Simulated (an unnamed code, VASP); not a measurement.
# NbGe2N4 (NbGe2N4 bilayer, AA'): VASP beside the unnamed code, part 2 of 3

One calculation is typed for both programs; each brings its own data sets. How far apart do they land? Of the first pair: The structure shown is the start of the unnamed-code relaxation below; VASP solves that cell, so the two are compared at the walk's first step.

VASP 6.6.1 and the unnamed code.

So far: The structure; the unnamed code: relaxation, LDA.

## Step 3: VASP: single point, LDA, start cell, pair 1

Level of this step: LDA, spin-polarised from an antiferromagnetic start; plane waves and PAW (N, Ge_d, Nb_sv) (VASP).

The same cell, functional (in two slightly different forms), mesh and smearing now go to VASP, with its own data sets.

Lines of VASP's logs that name or quote its potential files are left out.

Input file INCAR:

```
SYSTEM = NbGe2N4
PREC = Accurate
ENCUT = 520
EDIFF = 1E-06
NELM = 200
ISMEAR = -1
SIGMA = 0.05
LREAL = .FALSE.
ALGO = Normal
GGA = PW92
NBANDS = 82
ISPIN = 2
MAGMOM = -0 -0 -0 -0 0 0 0 0 -0 -0 0 0 -0.1 0.1
LASPH = .TRUE.
LMAXMIX = 4
LORBIT = 11
LWAVE = .FALSE.
LCHARG = .FALSE.
ISIF = 2
LDIPOL = .TRUE.
IDIPOL = 3
DIPOL = 0.5 0.5 0.5
LVHAR = .TRUE.
GGA_COMPAT = .FALSE.
NELMDL = -8
KPAR = 4
```

Input file POSCAR:

```
NbGe2N4
1.0
    3.0200000000      0.0000000000      0.0000000000
   -1.5100000000      2.6153970000      0.0000000000
    0.0000000000      0.0000000000     67.1513640000
N Ge Nb
8 4 2
Direct
    0.9999999999      1.0000000000      0.3655919781
    0.3333333333      0.6666666666      0.4017455848
    0.3333333333      0.6666666666      0.4400196249
    0.9999999999      1.0000000000      0.4761732316
    0.3333333333      0.6666666666      0.5238267684
    0.9999999999      1.0000000000      0.5599803751
    0.9999999999      1.0000000000      0.5982544152
    0.3333333333      0.6666666666      0.6344080219
    0.3333333333      0.6666666666      0.3743448011
    0.3333333333      0.6666666666      0.4674204086
    0.9999999999      1.0000000000      0.5325795914
    0.9999999999      1.0000000000      0.6256551989
    0.9999999999      1.0000000000      0.4208826049
    0.3333333333      0.6666666666      0.5791173951
```

Input file KPOINTS:

```
Automatic mesh
0
Gamma
12 12 1
0 0 0
```

Potentials, in the order of the species: N, Ge_d and Nb_sv (LDA family, release 64).

Started as:

```sh
$ mpirun -np 4 vasp_std
```

Numbers of over 12 decimals in the logs are rounded to 6 here.

Output:

```text
[banner, memory and clock lines left out]
running    4 mpi-ranks, on    1 nodes
 distrk:  each k-point on    1 cores,    4 groups
 distr:  one band on    1 cores,    1 groups

 POSCAR found type information on POSCAR N GeNb
 POSCAR found :  3 types and      14 ions
|                                                                             |
|               ----> ADVICE to this user running VASP <----                  |
|                                                                             |
|     You enforced a specific xc type in the INCAR file but a different       |
|     [... a line on the potential file left out ...]
|     I HOPE YOU KNOW WHAT YOU ARE DOING!                                     |
|                                                                             |

 LDA part: xc-table for (Slater(with rela. corr.)+PW92), standard interpolation
|                                                                             |
|           W    W    AA    RRRRR   N    N  II  N    N   GGGG   !!!           |
|           W    W   A  A   R    R  NN   N  II  NN   N  G    G  !!!           |
|           W    W  A    A  R    R  N N  N  II  N N  N  G       !!!           |
|           W WW W  AAAAAA  RRRRR   N  N N  II  N  N N  G  GGG   !            |
|           WW  WW  A    A  R   R   N   NN  II  N   NN  G    G                |
|           W    W  A    A  R    R  N    N  II  N    N   GGGG   !!!           |
|                                                                             |
|     One of the lattice vectors is very long (>50 A), but AMIN is rather     |
|     large. This can spoil convergence since charge sloshing might occur     |
|     along the long lattice vector. If problems with convergence are         |
|     observed, try to decrease AMIN to a smaller value (e.g. 0.01).          |
|     Note: This warning only applies if the self-consistency cycle is        |
|     used.                                                                   |
|                                                                             |

 POSCAR, INCAR and KPOINTS ok, starting setup
 FFT: planning ... GRIDC
 FFT: planning ... GRID_SOFT
 FFT: planning ... GRID
 WAVECAR not read
 entering main loop
       N       E                     dE             d eps       ncg     rms          rms(c)
DAV:   1     0.173075738133E+04    0.17308E+04   -0.57361E+04  8922   0.210E+03
DAV:   2     0.213068997884E+03   -0.15177E+04   -0.14264E+04  7368   0.737E+02
DAV:   3    -0.106948493129E+03   -0.32002E+03   -0.31374E+03  9012   0.242E+02
DAV:   4    -0.139625380686E+03   -0.32677E+02   -0.32135E+02  8878   0.870E+01
DAV:   5    -0.142148480823E+03   -0.25231E+01   -0.25129E+01 10952   0.219E+01
DAV:   6    -0.142245061733E+03   -0.96581E-01   -0.96475E-01 10382   0.336E+00
DAV:   7    -0.142249868104E+03   -0.48064E-02   -0.48044E-02 11072   0.804E-01
DAV:   8    -0.142250079489E+03   -0.21139E-03   -0.21134E-03 10142   0.157E-01    0.275E+01
DAV:   9    -0.123396709445E+03    0.18853E+02   -0.71114E+01  9688   0.493E+01    0.105E+01
DAV:  10    -0.122480973530E+03    0.91574E+00   -0.80184E+00  8946   0.144E+01    0.658E+00
DAV:  11    -0.122224157434E+03    0.25682E+00   -0.88362E-01  9656   0.547E+00    0.275E+00
DAV:  12    -0.122160671836E+03    0.63486E-01   -0.17801E-01  8862   0.198E+00    0.622E-01
DAV:  13    -0.122160446147E+03    0.22569E-03   -0.22601E-02 10336   0.727E-01    0.361E-01
DAV:  14    -0.122160503011E+03   -0.56864E-04   -0.38032E-03  9190   0.321E-01    0.133E-01
[...]
DAV:  27    -0.122161808320E+03   -0.22318E-04   -0.24774E-06  5978   0.440E-03    0.199E-03
DAV:  28    -0.122161827268E+03   -0.18948E-04   -0.70588E-07  5086   0.315E-03    0.134E-03
DAV:  29    -0.122161843460E+03   -0.16192E-04   -0.10032E-06  5274   0.277E-03    0.103E-03
DAV:  30    -0.122161847348E+03   -0.38883E-05   -0.17603E-07  5008   0.218E-03    0.672E-04
DAV:  31    -0.122161850666E+03   -0.33181E-05   -0.11937E-07  4536   0.158E-03    0.426E-04
DAV:  32    -0.122161853278E+03   -0.26120E-05   -0.76221E-08  4300   0.146E-03    0.315E-04
DAV:  33    -0.122161854529E+03   -0.12508E-05   -0.57088E-08  4350   0.107E-03    0.182E-04
DAV:  34    -0.122161855149E+03   -0.62068E-06   -0.30318E-08  3984   0.969E-04
   1 F= -.12216186E+03 E0= -.12213776E+03  d E =-.481854E-01  mag=    -0.0000
```

From OUTCAR (step 3):

```text
ion  position               nearest neighbor table
   1  1.000  0.000  0.366-   9 1.84   9 1.84   9 1.84
   2  0.333  0.667  0.402-   9 1.84  13 2.17  13 2.17  13 2.17
   3  0.333  0.667  0.440-  10 1.84  13 2.17  13 2.17  13 2.17
   4  1.000  0.000  0.476-  10 1.84  10 1.84  10 1.84
   5  0.333  0.667  0.524-  11 1.84  11 1.84  11 1.84
   6  1.000  0.000  0.560-  11 1.84  14 2.17  14 2.17  14 2.17
   7  1.000  0.000  0.598-  12 1.84  14 2.17  14 2.17  14 2.17
   8  0.333  0.667  0.634-  12 1.84  12 1.84  12 1.84
   9  0.333  0.667  0.374-   2 1.84   1 1.84   1 1.84   1 1.84
  10  0.333  0.667  0.467-   3 1.84   4 1.84   4 1.84   4 1.84
  11  1.000  0.000  0.533-   6 1.84   5 1.84   5 1.84   5 1.84
  12  1.000  0.000  0.626-   7 1.84   8 1.84   8 1.84   8 1.84
  13  1.000  0.000  0.421-   3 2.17   3 2.17   2 2.17   2 2.17   3 2.17   2 2.17
  14  0.333  0.667  0.579-   6 2.17   6 2.17   7 2.17   7 2.17   6 2.17   7 2.17

  LATTYP: Found a hexagonal cell.
 ALAT       =     3.0200000000
 C/A-ratio  =    22.2355509934

 Subroutine GETGRP returns: Found 12 space group operations
 (whereof  6 operations were pure point group operations)

The static configuration has the point symmetry C_3v.
 The point group associated with its full space group is D_3d.

 Found     19 irreducible k-points:

   k-points           NKPTS =     19   k-points in BZ     NKDIM =     19   number of bands    NBANDS=     82

   dimension x,y,z NGX =    24 NGY =   24 NGZ =  500
   dimension x,y,z NGXF=    48 NGYF=   48 NGZF= 1000

   ENCUT  =  520.0 eV  38.22 Ry    6.18 a.u.   5.62  5.62124.86*2*pi/ulx,y,z

   NELECT =     122.0000    total number of electrons

 k-points in reciprocal lattice and weights: Automatic mesh
   0.00000000  0.00000000  0.00000000       0.007
   0.08333333  0.00000000  0.00000000       0.042
   0.16666667  0.00000000  0.00000000       0.042
   0.25000000  0.00000000  0.00000000       0.042
   0.33333333 -0.00000000  0.00000000       0.042
   0.41666667 -0.00000000  0.00000000       0.042
   0.50000000  0.00000000  0.00000000       0.021
   0.08333333  0.08333333  0.00000000       0.042
   0.16666667  0.08333333  0.00000000       0.083
[...]
0.33333333  0.25000000  0.00000000       0.083
   0.33333333  0.33333333  0.00000000       0.014

 dipolmoment           0.000000      0.000000     -0.000000 electrons x Angstroem

 average (electrostatic) potential at core
       1 -70.5558       2 -69.9170       3 -69.9196       4 -70.5661       5 -70.5661
       6 -69.9196       7 -69.9170       8 -70.5558       9 -82.5745      10 -82.5762
      11 -82.5762      12 -82.5745      13 -90.5760      14 -90.5760

 E-fermi :  -2.1722

 spin component 1
 k-point     1 :       0.0000    0.0000    0.0000
  band No.  band energies     occupation
    ...
     56      -3.8045      1.00000
     57      -3.8045      1.00000
     58      -3.8031      1.00000
     59      -3.8031      1.00000
     60      -3.4238      1.00000
     61      -1.6961      0.00007
     62      -1.5539      0.00000
     63       0.3393      0.00000
     64       0.3968      0.00000
     65       0.6468      0.00000
    ...

 k-point     2 :       0.0833    0.0000    0.0000
  band No.  band energies     occupation
    ...
     56      -3.9770      1.00000
     57      -3.9264      1.00000
     58      -3.9245      1.00000
     59      -3.5340      1.00000
     60      -3.3119      1.00000
     61      -1.5439      0.00000
     62      -1.4594      0.00000
     63       0.4271      0.00000
     64       0.5114      0.00000
     65       0.6207      0.00000
    ...

 k-point     3 :       0.1667    0.0000    0.0000
  band No.  band energies     occupation
    ...
     56      -4.2398      1.00000
     57      -4.2340      1.00000
     58      -4.2313      1.00000
     59      -3.5646      1.00000
     60      -3.3912      1.00000
     61      -1.7165      0.00011
     62      -1.7087      0.00009
     63       0.4458      0.00000
     64       0.5771      0.00000
     65       0.9671      0.00000
    ...

 k-point     4 :       0.2500    0.0000    0.0000
  band No.  band energies     occupation
    ...
     56      -4.4328      1.00000
     57      -4.2259      1.00000
     58      -4.2238      1.00000
     59      -3.7927      1.00000
     60      -3.6249      1.00000
     61      -2.1514      0.39754
     62      -2.1473      0.37793
     63       0.6447      0.00000
     64       0.7386      0.00000
     65       1.1305      0.00000
    ...

 k-point     5 :       0.3333   -0.0000    0.0000
  band No.  band energies     occupation
    ...
     58      -3.8306      1.00000
     59      -3.8227      1.00000
     60      -3.8208      1.00000
     61      -2.3492      0.97178
     62      -2.3296      0.95883
     63       0.7708      0.00000
     64       0.8344      0.00000
     65       1.0942      0.00000
     66       1.1800      0.00000
     67       1.7786      0.00000
    ...

 k-point     6 :       0.4167   -0.0000    0.0000
  band No.  band energies     occupation
    ...
     58      -3.9607      1.00000
     59      -3.5475      1.00000
     60      -3.5453      1.00000
     61      -2.3479      0.97105
     62      -2.3261      0.95594
     63       0.7718      0.00000
     64       0.8396      0.00000
     65       0.9380      0.00000
     66       1.0106      0.00000
     67       2.1046      0.00000
    ...

  Total       -0.8705071     -0.8705072     -7.7698358      0.0000000      0.0000000      0.0000000
  in kB       -2.6295624     -2.6295629    -23.4705366      0.0000000      0.0000000      0.0000000
  external PRESSURE =      -9.5765540 kB  Pullay stress =       0.0000000 kB

  energy-cutoff  :      520.00
  volume of cell :      530.39
      direct lattice vectors                 reciprocal lattice vectors
     3.020000000  0.000000000  0.000000000     0.331125828  0.191175565  0.000000000
    -1.510000000  2.615397000  0.000000000     0.000000000  0.382351131  0.000000000
     0.000000000  0.000000000 67.151364000     0.000000000  0.000000000  0.014891730

 POSITION                                       TOTAL-FORCE (eV/Angst)
 -----------------------------------------------------------------------------------
      3.02000      0.00000     24.55000         0.000000     -0.000000     -0.038353
     -0.00000      1.74360     26.97776        -0.000000     -0.000000      1.827516
     -0.00000      1.74360     29.54792        -0.000000      0.000000     -1.825724
      3.02000      0.00000     31.97568        -0.000000     -0.000000      0.067947
     -0.00000      1.74360     35.17568         0.000000     -0.000000     -0.067947
      3.02000      0.00000     37.60345         0.000000     -0.000000      1.825724
      3.02000      0.00000     40.17360         0.000000     -0.000000     -1.827516
     -0.00000      1.74360     42.60136        -0.000000      0.000000      0.038353
     -0.00000      1.74360     25.13776        -0.000000      0.000000     -0.124990
     -0.00000      1.74360     31.38792         0.000000     -0.000000      0.183522
      3.02000      0.00000     35.76345        -0.000000      0.000000     -0.183522
      3.02000      0.00000     42.01360         0.000000     -0.000000      0.124990
      3.02000      0.00000     28.26284         0.000000     -0.000000      0.000958
     -0.00000      1.74360     38.88852        -0.000000      0.000000     -0.000958
 -----------------------------------------------------------------------------------
    total drift:                                0.000001      0.000001     -0.000000

  FREE ENERGIE OF THE ION-ELECTRON SYSTEM (eV)
  ---------------------------------------------------
  free  energy   TOTEN  =      -122.1618551495 eV

  energy  without entropy=     -122.1136697653  energy(sigma->0) =     -122.13776246

 vacuum level on the upper side and lower side of the slab         4.062         4.062

 total charge
# of ion       s       p       d       tot
------------------------------------------
    1        1.225   2.521   0.000   3.747
    2        1.230   2.483   0.000   3.713
    3        1.230   2.483   0.000   3.713
    4        1.226   2.520   0.000   3.746
    5        1.226   2.520   0.000   3.746
    6        1.230   2.483   0.000   3.713
    7        1.230   2.483   0.000   3.713
    8        1.225   2.521   0.000   3.747
    9        1.028   1.398  10.363  12.789
   10        1.028   1.397  10.363  12.788
   11        1.028   1.397  10.363  12.788
   12        1.028   1.398  10.363  12.789
   13        2.180   6.092   2.318  10.591
   14        2.180   6.092   2.318  10.591
--------------------------------------------------
tot         18.295  37.791  46.087 102.173

 magnetization (x)
# of ion       s       p       d       tot
------------------------------------------
    1        0.000   0.000   0.000   0.000
    2        0.000   0.000   0.000   0.000
    3        0.000   0.000   0.000   0.000
    4       -0.000  -0.000   0.000  -0.000
    5        0.000   0.000   0.000   0.000
    6       -0.000  -0.000   0.000  -0.000
    7       -0.000  -0.000   0.000  -0.000
    8       -0.000  -0.000   0.000  -0.000
    9       -0.000  -0.000  -0.000  -0.000
   10       -0.000  -0.000  -0.000  -0.000
   11        0.000   0.000   0.000   0.000
   12        0.000   0.000   0.000   0.000
   13       -0.000  -0.000  -0.000  -0.000
   14        0.000   0.000   0.000   0.000
--------------------------------------------------
tot          0.000   0.000   0.000   0.000

[... 1 further part left out ...]
```

## Step 4: Differences

Known differences besides the potentials themselves: VASP starts from the moments at which the unnamed code ended; the unnamed code cuts the interaction across the vacuum, VASP repeats the sheet with a dipole correction (LDIPOL); the cutoff is 420 eV in the unnamed code and 520 eV in VASP; VASP's log shows a relativistic correction to its local exchange, the unnamed code's none. Total energies have different zeros and are not compared.

Forces on 7 of the 14 atoms, those with the largest forces and the largest differences (eV/Å; atoms numbered as in POSCAR):

```tsv
atom	unnamed code x, y, z	VASP x, y, z
N2	0.000, 0.000, 1.768	0.000, 0.000, 1.828
N3	0.000, 0.000, -1.766	0.000, 0.000, -1.826
N6	0.000, 0.000, 1.766	0.000, 0.000, 1.826
N7	0.000, 0.000, -1.768	0.000, 0.000, -1.828
Ge10	0.000, 0.000, 0.158	0.000, 0.000, 0.184
Ge11	0.000, 0.000, -0.158	0.000, 0.000, -0.184
Ge12	0.000, 0.000, 0.101	0.000, 0.000, 0.125
```

The forces differ by 23 meV/Å r.m.s., which is 4.0 % of the r.m.s. force of 0.566 eV/Å (both taken over all components). At the cell compared the moments add up to 1.24 μB in the unnamed code and 0.00 μB in VASP, so unlike magnetic states are compared. Where the cell holds vacuum, a pressure given here is an average over it and none of the material.

## Step 5: unnamed code: relaxation, LDA

This run makes the geometry at which the two programs are then compared.

The structure compared here is the end of the unnamed-code relaxation.

This is the run of step 2 again, met here at its other cell.

[end of part 2 of 3]

[Lines on the potential files, build, host, timing and source positions are cut from VASP's logs without a mark.]

[Logs are printed without paths, hosts, clocks, repeated set-up lines and the standing remarks that a program may print on its own settings, such as how far it seeks lower states.]

[Hosts, paths, dates, database ids (printed as entryN), source tags and the programs' standing remarks are cut or masked in the printed files.]

[VASP runs that did not converge can be left out without a line of their own.]
